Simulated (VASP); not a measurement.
Calculation: PBEsol GGA, VASP's PBE PAW potentials (set 64) (plane waves; VASP).

VASP input:

INCAR:
```
! general
SYSTEM = SiC
PREC   = Accurate
ENCUT  = 600   ! plane-wave cut-off (eV)
LREAL  = .False.   ! projection in real space or not
LASPH  = .True.   ! aspherical one-centre terms

! electronic loop
EDIFF  = 1E-7
NELM   = 100   ! most electronic steps
ALGO   = Normal

! smearing
ISMEAR = 0   ! Gaussian
SIGMA  = 0.05   ! width (eV)

! functional
GGA    = PS   ! PBEsol

! ions
ISIF   = 2   ! forces and stress, cell fixed

! output
LWAVE  = .False.
LCHARG = .False.
```

File KPOINTS:
```
Automatic mesh
0
Gamma
8 8 4
0 0 0
```

**POSCAR**
```
SiC
1
    1.5385284524    -2.6648092054    -0.0153852845
    1.5385284524     2.6648092054    -0.0153852845
   -0.0505198061     0.0000000000     5.0519806082
Si C
2 2
Direct
  0.6666670000   0.3333330000   0.4996384767
  0.3333330000   0.6666670000   0.9996384767
  0.6666670000   0.3333330000   0.8753615233
  0.3333330000   0.6666670000   0.3753615233
```

POTCAR, in this order: Si C (PBE.64 set). Program: vasp_std.

The resulting files:

OSZICAR:
```
       N       E                     dE             d eps       ncg     rms          rms(c)
DAV:   1     0.391808796946E+02    0.39181E+02   -0.81638E+03  1872   0.134E+03
DAV:   2    -0.320099302492E+02   -0.71191E+02   -0.65508E+02  2580   0.202E+02
DAV:   3    -0.353757011543E+02   -0.33658E+01   -0.33464E+01  2484   0.436E+01
DAV:   4    -0.354168918513E+02   -0.41191E-01   -0.41163E-01  2312   0.553E+00
DAV:   5    -0.354176018096E+02   -0.70996E-03   -0.70978E-03  2412   0.702E-01    0.123E+01
DAV:   6    -0.319700774795E+02    0.34475E+01   -0.98979E+00  2292   0.200E+01    0.562E+00
DAV:   7    -0.318447564070E+02    0.12532E+00   -0.89069E-01  2388   0.624E+00    0.238E+00
DAV:   8    -0.318173815699E+02    0.27375E-01   -0.51359E-02  2200   0.164E+00    0.509E-01
DAV:   9    -0.318152342634E+02    0.21473E-02   -0.59351E-03  2328   0.566E-01    0.128E-01
DAV:  10    -0.318153406691E+02   -0.10641E-03   -0.43070E-04  2260   0.156E-01    0.511E-02
DAV:  11    -0.318153400837E+02    0.58539E-06   -0.43361E-05  2304   0.540E-02    0.110E-02
DAV:  12    -0.318153403864E+02   -0.30265E-06   -0.21102E-06  2316   0.111E-02    0.259E-03
DAV:  13    -0.318153405595E+02   -0.17312E-06   -0.14636E-07  1656   0.293E-03    0.134E-03
DAV:  14    -0.318153405698E+02   -0.10283E-07   -0.14439E-08  1352   0.110E-03
   1 F= -.31815341E+02 E0= -.31815341E+02  d E =-.276033E-12
```

**OUTCAR**
```
------------------------ aborting loop because EDIFF is reached ----------------------------------------
  FORCE on cell =-STRESS in cart. coord.  units (eV):
  Direction    XX          YY          ZZ          XY          YZ          ZX
  --------------------------------------------------------------------------------------
  Total       -0.0043001     -0.0035146     -0.0635900      0.0000000      0.0000000      0.8483594
  in kB       -0.1663295     -0.1359466     -2.4596832      0.0000000      0.0000000     32.8148627
  external PRESSURE =      -0.9206531 kB  Pullay stress =       0.0000000 kB
  volume of cell :       41.42
      direct lattice vectors                 reciprocal lattice vectors
     1.538528452 -2.664809205 -0.015385285     0.325018367 -0.187630694  0.003250184
     1.538528452  2.664809205 -0.015385285     0.325018367  0.187630694  0.003250184
    -0.050519806  0.000000000  5.051980608     0.001979620  0.000000000  0.197961965
  FREE ENERGIE OF THE ION-ELECTRON SYSTEM (eV)
  ---------------------------------------------------
  free  energy   TOTEN  =       -31.8153405698 eV

  energy  without entropy=      -31.8153405698  energy(sigma->0) =      -31.81534057
```
(Selected blocks of OUTCAR.)

The compound is SiC in the wurtzite structure, the rare 2H polytype. This cell was strained or had an atom moved on purpose.
